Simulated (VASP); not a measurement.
Given:

```
HoSe2
1.0
    3.99062     0.00000     0.00000
    0.00000     3.99062     0.00000
    0.00000     0.00000     8.18415
Ho Se
2 4
Direct
  0.00000   0.50000   0.72671
  0.50000   0.00000   0.27329
  0.00000   0.50000   0.36983
  0.50000   0.00000   0.63017
  0.00000   0.00000   0.00000
  0.50000   0.50000   0.00000
```

The numbers are results of PBEsol GGA, VASP's PBE PAW potentials (set 64) (plane waves; VASP), not measurements. Numerical set-up: 400 eV cut-off, 9×9×4 Γ-centred mesh, tetrahedra with Blöchl corrections, potentials Ho_3 Se, 25 bands. So few bands leave out empty states higher up, so the density of states is tabulated only up to 1.33 eV.

The 4f electrons are frozen in the core of the lanthanide potential, so 4f levels, which can set the real gap, and their magnetism are missing.

Question: Tabulate the total density of states (states/eV per cell) against energy (eV; zero at the valence-band maximum or, without a gap, the Fermi level).

Answer: 
```
E (eV) | DOS (states/eV)
    -9.98 |  0.00
    -9.78 |  0.00
    -9.48 |  0.00
    -9.29 |  0.00
    -9.09 |  0.00
    -8.89 |  0.00
    -8.59 |  0.00
    -8.39 |  0.00
    -8.20 |  0.00
    -7.90 |  0.00
    -7.70 |  0.00
    -7.50 |  0.00
    -7.30 |  0.00
    -7.00 | ## 0.55
    -6.80 | #### 1.06
    -6.61 | ### 0.87
    -6.31 | ##### 1.16
    -6.11 | ##### 1.26
    -5.91 | ########## 2.49
    -5.71 | ######### 2.33
    -5.42 | ################# 4.26
    -5.22 | ########### 2.76
    -5.02 | ######## 2.11
    -4.72 | ###################### 5.65
    -4.52 | ########## 2.63
    -4.33 | ############## 3.41
    -4.13 | ##################### 5.32
    -3.83 | #################### 5.10
    -3.63 | ################ 4.11
    -3.43 | ################## 4.52
    -3.13 | ################# 4.31
    -2.94 | ############################ 7.03
    -2.74 | ########################## 6.59
    -2.44 | #################### 4.96
    -2.24 | ########################## 6.64
    -2.04 | ################## 4.48
    -1.84 | ############### 3.85
    -1.55 | ######### 2.15
    -1.35 | ############# 3.19
    -1.15 | ###### 1.55
    -0.85 | #### 1.12
    -0.65 | #### 1.02
    -0.45 | #### 0.93
    -0.26 | #### 0.96
     0.04 | #### 0.97
     0.24 | #### 0.93
     0.44 | #### 0.92
     0.74 | ###### 1.56
     0.94 | ###### 1.51
     1.13 | ##### 1.36
     1.33 | ##### 1.32
```
Within 2 eV below the Fermi level the largest weight inside VASP's projection spheres is Se p.

The structure comes from a computed database's HoSe2 entry (P4/nmm); how it stands against other phases isn't given here. It was relaxed first, with the square selenium nets kept undistorted by symmetry. In rare-earth diselenides such nets tend to distort into Se–Se pairs, which can open a gap, so the metallic result holds for the undistorted structure only.
